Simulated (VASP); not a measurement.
Method: r2SCAN+rVV10, VASP's PBE PAW potentials (set 64) (plane waves; VASP).

VASP ran on this input.

KPOINTS:
```
K-points
0
Gamma
7 7 4
0 0 0
```

INCAR:
```
! general
SYSTEM    =  SnS2
PREC      =  Accurate
ENCUT     =  520
LREAL     =  .FALSE.
LASPH     =  .TRUE.

! electronic loop
EDIFF     =  1E-7
NELM      =  100
ALGO      =  Normal
LMAXMIX   =  4
LMIXTAU   =  .TRUE.

! smearing
ISMEAR    =  0
SIGMA     =  0.05

! functional
METAGGA   =  R2SCAN
LUSE_VDW  =  .TRUE.
BPARAM    =  11.95
CPARAM    =  0.0093

! ions
IBRION    =  2
NSW       =  30
ISIF      =  4
EDIFFG    =  -0.01

! output
LWAVE     =  .FALSE.
LCHARG    =  .FALSE.
```

**POSCAR**
```
SnS2
1
    1.7950057720    -3.1090414708     0.0000000000
    1.7950057720     3.1090414708     0.0000000000
    0.0000000000     0.0000000000     5.7837967623
Sn S
1 2
Direct
  0.0000000000   0.0000000000   0.0000000000
  0.3333330000   0.6666670000   0.2478206630
  0.6666670000   0.3333330000   0.7521793370
```

POTCAR, in this order: Sn_d S (PBE.64 set). Program: vasp_std.

Predict the energy per atom (σ→0).

```yaml
energy per atom (σ→0): -13.856 eV/atom
```

OSZICAR:
```
...
DAV:   4    -0.415675140751E+02    0.34891E-06   -0.61183E-07  1213   0.681E-03    0.252E-03
DAV:   5    -0.415675144288E+02   -0.35374E-06   -0.19996E-07   847   0.497E-03    0.926E-04
DAV:   6    -0.415675141936E+02    0.23524E-06   -0.85705E-08   524   0.300E-03    0.680E-04
DAV:   7    -0.415675143438E+02   -0.15021E-06   -0.12841E-08   496   0.125E-03    0.479E-04
DAV:   8    -0.415675142431E+02    0.10071E-06   -0.25689E-09   491   0.625E-04    0.223E-04
DAV:   9    -0.415675144141E+02   -0.17106E-06   -0.60959E-09   491   0.801E-04    0.107E-04
DAV:  10    -0.415675143830E+02    0.31177E-07   -0.85629E-10   491   0.319E-04
   7 F= -.41567514E+02 E0= -.41567514E+02  d E =-.849042E-05
```

The compound is SnS2 in the 1T layered structure. This cell is one point of a volume scan, at 0.94 of the reference volume. Symmetry was kept, so distortions that lower it aren't found.
